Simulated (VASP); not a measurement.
The cell holds one CuZn (CsCl type) (110) slab, with vacuum along c, ions free to move until forces fall under 0.03 eV/Å, no reconstruction beyond this cell, dipole correction on.

Here is the system:

```
CELL_PARAMETERS angstrom
      2.96479     0.00000     0.00000
      0.00000     4.19285     0.00000
      0.00000     0.00000    25.55733
ATOMIC_POSITIONS crystal
  Zn 0.50000 0.00000 0.33075
  Zn 0.50000 0.50000 0.41916
  Zn 0.50000 0.00000 0.50000
  Zn 0.50000 0.50000 0.58084
  Zn 0.50000 0.00000 0.66925
  Cu 0.00000 0.50000 0.33844
  Cu 0.00000 0.00000 0.41697
  Cu 0.00000 0.50000 0.50000
  Cu 0.00000 0.00000 0.58303
  Cu 0.00000 0.50000 0.66156
```

All values below come from PBE GGA, VASP's PBE PAW potentials (set 64) (plane waves; VASP). Settings: 400 eV cut-off, 9×7×1 Γ-centred mesh, first-order Methfessel-Paxton smearing of 0.10 eV, potentials Zn Cu.

Slab and bulk use different k-meshes, so the surface energy is good to a few per cent at best.

### Question
Predict its surface energy, work function, band gap (on the k-mesh).

### Answer

The surface energy comes out as 1.12 J/m². The work function comes out as 4.66 eV and the band gap (on the k-mesh) comes out as none (metal, semimetal or under 0.01 eV).

The cell is a thin slab with vacuum, built from CuZn (CsCl type): (110) face.
